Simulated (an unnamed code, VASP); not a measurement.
# C ((9,9) graphene nanotube bundle) in two plane-wave programs, part 2 of 2

One calculation is typed for both programs; each brings its own data sets. How far apart do they land? Of the first pair: The structure shown is the start of the unnamed-code relaxation below; VASP solves that cell, so the two are compared at the walk's first step.

VASP 6.6.1 and the unnamed code.

So far. Step 3 (VASP: single point, PBE with D4, start cell, pair 1): The run ends at a pressure of 1.78 GPa, with forces up to 4.7 eV/Å.

## 5. The unnamed code: relaxation, PBE with D4

This run makes the geometry at which the two programs are then compared.

The structure compared here is the end of the unnamed-code relaxation.

This is the run of step 2 again, met here at its other cell.

## 6. VASP: single point, PBE with D4, relaxed cell, pair 2

The same cell, functional, mesh and smearing now go to VASP, with its own data sets.

The input, INCAR:

```
SYSTEM = C
PREC = Accurate
ENCUT = 600
EDIFF = 1E-06
NELM = 120
ISMEAR = 0
SIGMA = 0.025
LREAL = Auto
ALGO = Normal
GGA = PE
IVDW = 13
NBANDS = 296
LORBIT = 11
LWAVE = .FALSE.
LCHARG = .FALSE.
ISIF = 2
LASPH = .TRUE.
GGA_COMPAT = .FALSE.
EFERMI = MIDGAP
KPAR = 2
```

The input, POSCAR:

```
C
1.0
   15.3451490000     -0.0028590000     -0.0049940000
   -7.6750500000     13.2920650000      0.0062190000
   -0.0023770000      0.0020460000      7.3690810000
C
108
Direct
    0.4228600000      0.0525400000      0.1669600000
    0.4417300000      0.1053600000      0.0002300000
    0.4618000000      0.2067500000      0.0000800000
    0.4619500000      0.2532300000      0.1666600000
    0.4423700000      0.3348700000      0.1664900000
    0.4237800000      0.3690600000      0.9997300000
    0.3702900000      0.4229800000      0.3329000000
    0.3363400000      0.4418600000      0.1661500000
    0.2550400000      0.4619700000      0.1660000000
    0.2086900000      0.4621100000      0.9992700000
    0.1074500000      0.4425300000      0.9991600000
    0.0546500000      0.4239400000      0.1657800000
    0.9472100000      0.3704400000      0.1657200000
    0.8943700000      0.3364800000      0.3323800000
    0.7929300000      0.2551500000      0.3323600000
    0.7464500000      0.2088000000      0.1657100000
    0.6648100000      0.1075400000      0.1657700000
    0.6306300000      0.0547500000      0.9991600000
    0.5767400000      0.9473400000      0.9992600000
    0.5578800000      0.8945100000      0.1659900000
    0.5377900000      0.7931100000      0.1661500000
    0.5376400000      0.7466300000      0.9995700000
    0.5572200000      0.6649900000      0.9997400000
    0.5758100000      0.6308100000      0.1665100000
    0.6292900000      0.5768900000      0.1666800000
    0.6632300000      0.5579900000      0.0001000000
    0.7445200000      0.5378600000      0.0002400000
    0.7908700000      0.5377300000      0.1669700000
    0.8921200000      0.5573000000      0.1670800000
    0.9449200000      0.5759300000      0.0004500000
[... 72 atom lines left out ...]
    0.0523600000      0.6294500000      0.6671800000
    0.1052100000      0.6634000000      0.8338600000
    0.2066400000      0.7447300000      0.8338500000
    0.2531200000      0.7910900000      0.0005000000
    0.3347800000      0.8923400000      0.0004500000
    0.3689500000      0.9451200000      0.8337300000
```

The input, KPOINTS:

```
Automatic mesh
0
Gamma
1 1 2
0 0 0
```

The projector-augmented-wave data sets are C (PBE family, release 64).

Launch:

```sh
mpirun -np 8 vasp_std
```

Output:

```text
[banner, memory and clock lines left out]
running    8 mpi-ranks, on    1 nodes
[...]
[... a notice as in an earlier step ...]

 LDA part: xc-table for (Slater+PW92), standard interpolation
|                                                                             |
|           W    W    AA    RRRRR   N    N  II  N    N   GGGG   !!!           |
|           W    W   A  A   R    R  NN   N  II  NN   N  G    G  !!!           |
|           W    W  A    A  R    R  N N  N  II  N N  N  G       !!!           |
|           W WW W  AAAAAA  RRRRR   N  N N  II  N  N N  G  GGG   !            |
|           WW  WW  A    A  R   R   N   NN  II  N   NN  G    G                |
|           W    W  A    A  R    R  N    N  II  N    N   GGGG   !!!           |
|                                                                             |
|     Your reciprocal lattice and k-lattice belong to different lattice       |
|     classes:                                                                |
|                                                                             |
|        The reciprocal lattice is triclinic,                                 |
|        whereas your k-lattice is base-centered monoclinic.                  |
|                                                                             |
|     Results are often still useful ...                                      |
|                                                                             |

 POSCAR, INCAR and KPOINTS ok, starting setup
[...]
entering main loop
       N       E                     dE             d eps       ncg     rms          rms(c)
DAV:   1     0.279118190177E+04    0.27912E+04   -0.22031E+05  1192   0.144E+03
DAV:   2    -0.710687506540E+03   -0.35019E+04   -0.33206E+04  1560   0.316E+02
DAV:   3    -0.104680822279E+04   -0.33612E+03   -0.33202E+03  1400   0.957E+01
DAV:   4    -0.105658409090E+04   -0.97759E+01   -0.97291E+01  1536   0.181E+01
[...]
DAV:  18    -0.989527792100E+03   -0.56255E-04   -0.23386E-06  1016   0.211E-03    0.105E-03
DAV:  19    -0.989527794261E+03   -0.21608E-05   -0.14471E-07   840   0.756E-04    0.770E-04
DAV:  20    -0.989527794634E+03   -0.37320E-06   -0.46593E-08   808   0.409E-04
   1 F= -.10044202E+04 E0= -.10044202E+04  d E =-.549267E-10
```

From OUTCAR (step 6):

```text
  FREE ENERGIE OF THE ION-ELECTRON SYSTEM (eV)
  ---------------------------------------------------
  free  energy   TOTEN  =     -1004.4202019173 eV

  energy  without entropy=    -1004.4202019172  energy(sigma->0) =    -1004.42020192
```

The run ends at a pressure of 0.01 GPa, with forces up to 0.018 eV/Å.

## 7. Comparison

What differs besides the data sets and the points named for the pairs above, as far as they apply: the cutoff is 420 eV in the unnamed code and 600 eV in VASP (PREC = Accurate, projectors in real space). Total energies have different zeros and are not compared.

The two programs side by side:

```csv
quantity,unnamed code,VASP,difference
pressure (GPa),0.00,0.01,-0.01
gap on the k mesh (eV),0.224,0.224,0.000
```

The largest component of a force difference here is 11 meV/Å. A gap on the mesh is an upper bound, since the band edges may lie between its points. Where the cell holds vacuum, a pressure given here is an average over it and none of the material.

## 8. Outcome

| Quantity | Value |
| --- | --- |
| r.m.s. force difference (single point, PBE with D4, start cell, pair 1) | 0.66 % of the r.m.s. force |
| difference in gap on the k mesh (single point, PBE with D4, relaxed cell, pair 2) | 3.9e-4 eV |

What this shows: The r.m.s. force difference is 0.66 % of the r.m.s. force (single point, PBE with D4, start cell, pair 1), within the 3 % picked in this series as the mark of a large difference. How closely two codes agree says nothing of how well the functional describes the real material.

[Lines on the potential files, build, host, timing and source positions are cut from VASP's logs without a mark.]

[Logs are printed without paths, hosts, clocks, repeated set-up lines and the standing remarks that a program may print on its own settings, such as how far it seeks lower states.]

[Hosts, paths, dates, database ids (printed as entryN), source tags and the programs' standing remarks are cut or masked in the printed files.]

[VASP runs that did not converge can be left out without a line of their own.]
